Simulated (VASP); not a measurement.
Method: MS2 meta-GGA, VASP's PBE PAW potentials (set 64) (plane waves; VASP 6.6.1).

The input files of a VASP run:

KPOINTS:
```
Automatic mesh
0
Gamma
11 11 6
0 0 0
```

### INCAR
```
# general
SYSTEM  = Dy
PREC    = Accurate
ENCUT   = 520
LREAL   = .False.
LASPH   = .True.

# electronic loop
EDIFF   = 1E-6
NELM    = 100
ALGO    = Normal
LMAXMIX = 6
LMIXTAU = .True.

# smearing
ISMEAR  = 1
SIGMA   = 0.1

# functional
METAGGA = MS2

# ions
IBRION  = 2
NSW     = 60
ISIF    = 3
EDIFFG  = -0.01

# output
LWAVE   = .False.
LCHARG  = .False.
```

**POSCAR**
```
Dy
1
    1.7950000000    -3.1090310000     0.0000000000
    1.7950000000     3.1090310000     0.0000000000
    0.0000000000     0.0000000000     5.6500000000
Dy
2
Direct
  0.3333330000   0.6666670000   0.2500000000
  0.6666670000   0.3333330000   0.7500000000
```

POTCAR, in this order: Dy_3 (PBE.64 set). Program: vasp_std.

The resulting files:

**OSZICAR**
```
       N       E                     dE             d eps       ncg     rms          rms(c)
DAV:   1     0.742357418085E+02    0.74236E+02   -0.89493E+03  1664   0.128E+03
DAV:   2     0.150354610558E+02   -0.59200E+02   -0.58267E+02  1674   0.322E+02
DAV:   3     0.116570005930E+02   -0.33785E+01   -0.31641E+01  2295   0.427E+01
DAV:   4     0.115323448533E+02   -0.12466E+00   -0.12285E+00  2035   0.874E+00
DAV:   5     0.115272304363E+02   -0.51144E-02   -0.51074E-02  2452   0.134E+00    0.327E+01
DAV:   6     0.163152445876E+02    0.47880E+01   -0.56400E+00  1664   0.271E+01    0.140E+01
DAV:   7     0.186994844913E+02    0.23842E+01   -0.18448E+00  2160   0.141E+01    0.884E-01
DAV:   8     0.183306345434E+02   -0.36885E+00   -0.22752E-01  1957   0.543E+00    0.192E+00
DAV:   9     0.184663113047E+02    0.13568E+00   -0.18254E-01  1714   0.442E+00    0.243E+00
DAV:  10     0.183430380240E+02   -0.12327E+00   -0.63339E-02  1664   0.300E+00    0.128E+00
DAV:  11     0.183173800775E+02   -0.25658E-01   -0.26862E-02  1664   0.222E+00    0.339E-01
DAV:  12     0.183197585638E+02    0.23785E-02   -0.64949E-03  1704   0.915E-01    0.124E-01
DAV:  13     0.183164114366E+02   -0.33471E-02   -0.48925E-03  1679   0.794E-01    0.595E-02
DAV:  14     0.183169573490E+02    0.54591E-03   -0.58844E-03  1674   0.976E-01    0.804E-02
DAV:  15     0.183164205257E+02   -0.53682E-03   -0.45388E-03  1714   0.754E-01    0.778E-02
DAV:  16     0.183163811546E+02   -0.39371E-04   -0.30087E-04  1874   0.186E-01    0.284E-02
DAV:  17     0.183163891163E+02    0.79617E-05   -0.96175E-06  2166   0.326E-02    0.228E-02
DAV:  18     0.183163818697E+02   -0.72466E-05   -0.18867E-05  1764   0.524E-02    0.971E-03
DAV:  19     0.183163562266E+02   -0.25643E-04   -0.46216E-05  1704   0.688E-02    0.457E-03
DAV:  20     0.183163565107E+02    0.28416E-06   -0.76626E-06  1744   0.334E-02
   1 F= 0.18316357E+02 E0= 0.18315784E+02  d E =0.183164E+02
       N       E                     dE             d eps       ncg     rms          rms(c)
DAV:   1     0.182601816437E+02   -0.56175E-01   -0.20217E+00  1664   0.118E+01    0.204E+00
DAV:   2     0.182908465823E+02    0.30665E-01   -0.15101E-01  1894   0.432E+00    0.882E-01
DAV:   3     0.183062034313E+02    0.15357E-01   -0.79608E-02  1689   0.246E+00    0.262E-01
DAV:   4     0.183046368165E+02   -0.15666E-02   -0.15419E-02  1664   0.112E+00    0.108E-01
DAV:   5     0.183045835992E+02   -0.53217E-04   -0.22626E-03  1804   0.618E-01    0.108E-01
DAV:   6     0.183043880758E+02   -0.19552E-03   -0.48694E-04  1759   0.243E-01    0.610E-02
DAV:   7     0.183043588576E+02   -0.29218E-04   -0.18664E-04  1764   0.170E-01    0.163E-02
DAV:   8     0.183043517490E+02   -0.71086E-05   -0.27653E-05  1984   0.562E-02    0.175E-02
DAV:   9     0.183043455753E+02   -0.61737E-05   -0.17768E-05  1684   0.510E-02    0.107E-02
DAV:  10     0.183043436428E+02   -0.19325E-05   -0.24990E-06  1834   0.168E-02    0.171E-03
DAV:  11     0.183043435746E+02   -0.68217E-07   -0.26930E-07   912   0.690E-03
   2 F= 0.18304344E+02 E0= 0.18304103E+02  d E =-.120129E-01
       N       E                     dE             d eps       ncg     rms          rms(c)
DAV:   1     0.183038001228E+02   -0.54352E-03   -0.19874E-02  1664   0.117E+00    0.204E-01
DAV:   2     0.183040539324E+02    0.25381E-03   -0.14753E-03  1949   0.423E-01    0.879E-02
DAV:   3     0.183042187904E+02    0.16486E-03   -0.76678E-04  1679   0.242E-01    0.264E-02
DAV:   4     0.183041992823E+02   -0.19508E-04   -0.14561E-04  1664   0.112E-01    0.108E-02
DAV:   5     0.183042062540E+02    0.69717E-05   -0.28123E-05  1714   0.688E-02    0.127E-02
DAV:   6     0.183042018214E+02   -0.44326E-05   -0.61848E-06  1764   0.256E-02    0.697E-03
DAV:   7     0.183041997183E+02   -0.21030E-05   -0.26076E-06  1714   0.212E-02    0.116E-03
DAV:   8     0.183041995712E+02   -0.14707E-06   -0.25260E-07   862   0.589E-03
   3 F= 0.18304200E+02 E0= 0.18303925E+02  d E =-.121569E-01
       N       E                     dE             d eps       ncg     rms          rms(c)
DAV:   1     0.183023197930E+02   -0.18799E-02   -0.83107E-02  1664   0.223E+00    0.189E-01
DAV:   2     0.183033667519E+02    0.10470E-02   -0.17541E-03  2219   0.479E-01    0.126E-01
DAV:   3     0.183034133210E+02    0.46569E-04   -0.98876E-04  1689   0.239E-01    0.929E-02
DAV:   4     0.183035322760E+02    0.11895E-03   -0.23361E-04  1704   0.187E-01    0.240E-02
DAV:   5     0.183034587570E+02   -0.73519E-04   -0.33611E-04  1664   0.220E-01    0.185E-02
DAV:   6     0.183034099950E+02   -0.48762E-04   -0.29799E-05  1869   0.691E-02    0.946E-03
DAV:   7     0.183034059084E+02   -0.40866E-05   -0.59559E-06  1974   0.283E-02    0.199E-03
DAV:   8     0.183034034542E+02   -0.24542E-05   -0.12128E-06  1042   0.144E-02    0.165E-03
DAV:   9     0.183034038047E+02    0.35046E-06   -0.24136E-07   837   0.629E-03
   4 F= 0.18303404E+02 E0= 0.18302893E+02  d E =-.795767E-03
       N       E                     dE             d eps       ncg     rms          rms(c)
DAV:   1     0.182991784142E+02   -0.42250E-02   -0.29709E-01  1664   0.422E+00    0.371E-01
DAV:   2     0.183028695466E+02    0.36911E-02   -0.62077E-03  2229   0.903E-01    0.219E-01
DAV:   3     0.183030058322E+02    0.13629E-03   -0.36172E-03  1679   0.457E-01    0.154E-01
DAV:   4     0.183033789529E+02    0.37312E-03   -0.82080E-04  1714   0.345E-01    0.428E-02
DAV:   5     0.183031645863E+02   -0.21437E-03   -0.11282E-03  1664   0.402E-01    0.337E-02
DAV:   6     0.183029784078E+02   -0.18618E-03   -0.12374E-04  1799   0.144E-01    0.155E-02
DAV:   7     0.183029713893E+02   -0.70184E-05   -0.19347E-05  2080   0.505E-02    0.295E-03
DAV:   8     0.183029652516E+02   -0.61377E-05   -0.42962E-06  1779   0.271E-02    0.247E-03
DAV:   9     0.183029663912E+02    0.11396E-05   -0.10985E-06  1162   0.132E-02    0.112E-03
DAV:  10     0.183029651559E+02   -0.12353E-05   -0.82896E-07   867   0.103E-02    0.190E-03
DAV:  11     0.183029660515E+02    0.89559E-06   -0.24498E-07   832   0.606E-03
   5 F= 0.18302966E+02 E0= 0.18301905E+02  d E =-.123352E-02
       N       E                     dE             d eps       ncg     rms          rms(c)
DAV:   1     0.183027022959E+02   -0.26286E-03   -0.17588E-02  1664   0.103E+00    0.938E-02
DAV:   2     0.183029157448E+02    0.21345E-03   -0.36625E-04  2229   0.219E-01    0.512E-02
DAV:   3     0.183029216205E+02    0.58756E-05   -0.21709E-04  1679   0.111E-01    0.359E-02
DAV:   4     0.183029473733E+02    0.25753E-04   -0.54074E-05  1694   0.883E-02    0.940E-03
DAV:   5     0.183029300359E+02   -0.17337E-04   -0.72053E-05  1664   0.102E-01    0.909E-03
DAV:   6     0.183029201698E+02   -0.98661E-05   -0.71811E-06  1809   0.349E-02    0.394E-03
DAV:   7     0.183029195296E+02   -0.64019E-06   -0.10358E-06  1342   0.121E-02
   6 F= 0.18302920E+02 E0= 0.18301993E+02  d E =-.128004E-02
```

**OUTCAR**
```
------------------------ aborting loop because EDIFF is reached ----------------------------------------
  FORCE on cell =-STRESS in cart. coord.  units (eV):
  Direction    XX          YY          ZZ          XY          YZ          ZX
  --------------------------------------------------------------------------------------
  Total        0.0125176      0.0125176      0.0044209      0.0000000      0.0000000      0.0000000
  in kB        0.3285890      0.3285889      0.1160503      0.0000000      0.0000000      0.0000000
  external PRESSURE =       0.2577427 kB  Pullay stress =       0.0000000 kB
  volume of cell :       61.03
      direct lattice vectors                 reciprocal lattice vectors
     1.790391209 -3.101048341 -0.000000000     0.279268574 -0.161235797  0.000000000
     1.790391209  3.101048341  0.000000000     0.279268574  0.161235797  0.000000000
    -0.000000000  0.000000000  5.496577447     0.000000000 -0.000000000  0.181931395
 POSITION                                       TOTAL-FORCE (eV/Angst)
 -----------------------------------------------------------------------------------
      1.79039      1.03368      1.37414         0.000000     -0.000000      0.000000
      1.79039     -1.03368      4.12243        -0.000000      0.000000     -0.000000
 -----------------------------------------------------------------------------------
    total drift:                                0.000000      0.000112     -0.000009
  FREE ENERGIE OF THE ION-ELECTRON SYSTEM (eV)
  ---------------------------------------------------
  free  energy   TOTEN  =        18.3029195296 eV

  energy  without entropy=       18.3001412446  energy(sigma->0) =       18.30199343

 reached required accuracy - stopping structural energy minimisation
```
(Selected blocks of OUTCAR.)

File CONTCAR:
```
Dy
   1.00000000000000
     1.7903912086101734   -3.1010483407590752   -0.0000000000000000
     1.7903912086101734    3.1010483407590752    0.0000000000000000
    -0.0000000000000000    0.0000000000000000    5.4965774472040714
  Dy
     2
Direct
     0.3333330000000032    0.6666669999999968    0.2500000000000000
     0.6666669999999968    0.3333330000000032    0.7500000000000000
```

**OUTCAR**
```
 val. band max:        3.2254292367   @ k =   0.2727   0.0909   0.0000

 cond. band min:       3.2597595817   @ k =   0.4545  -0.0000   0.0000


 Fermi energy:         3.2457724159

 k-point     1 :       0.0000    0.0000    0.0000
  band No.  band energies     occupation
      1     -20.4601      2.00000
      2     -19.8078      2.00000
      3     -19.8077      2.00000
      4     -19.6687      2.00000
      5     -19.6687      2.00000
      6     -19.5854      2.00000
      7      -2.0817      2.00000
      8       0.9814      2.00000
      9       4.7484     -0.00000
     10       5.0658     -0.00000
     11       5.0658     -0.00000
     12       5.6346      0.00000
     13       5.8412      0.00000

 k-point     2 :       0.0909    0.0000    0.0000
  band No.  band energies     occupation
      1     -20.4396      2.00000
      2     -19.8470      2.00000
      3     -19.8217      2.00000
      4     -19.7110      2.00000
      5     -19.6731      2.00000
      6     -19.5963      2.00000
      7      -1.8751      2.00000
      8       1.1745      2.00000
      9       4.4629     -0.00000
     10       4.5987     -0.00000
     11       5.2622      0.00000
     12       5.6133      0.00000
     13       5.9811      0.00000

 k-point     3 :       0.1818   -0.0000    0.0000
  band No.  band energies     occupation
      1     -20.3810      2.00000
      2     -19.9528      2.00000
      3     -19.8577      2.00000
      4     -19.8205      2.00000
      5     -19.6861      2.00000
      6     -19.6288      2.00000
      7      -1.2926      2.00000
      8       1.6669      2.00000
      9       3.7886     -0.00000
     10       3.9065     -0.00000
     11       5.1489     -0.00000
     12       5.6124      0.00000
     13       5.6314      0.00000

 k-point     4 :       0.2727    0.0000    0.0000
  band No.  band energies     occupation
      1     -20.2938      2.00000
      2     -20.0922      2.00000
      3     -19.9554      2.00000
...
```

The 4f electrons are frozen in the core of the lanthanide potential, so 4f levels and their magnetism are missing. Dy is a metal: the valence and conduction band edges printed are only partly filled levels of the k-mesh on either side of the Fermi energy, not a gap. Energy and stress use the plane-wave basis of the starting cell.

The crystal is elemental Dy in the hcp structure, run without spin polarisation. This run relaxes it. Symmetry was kept, so distortions that lower it aren't found.
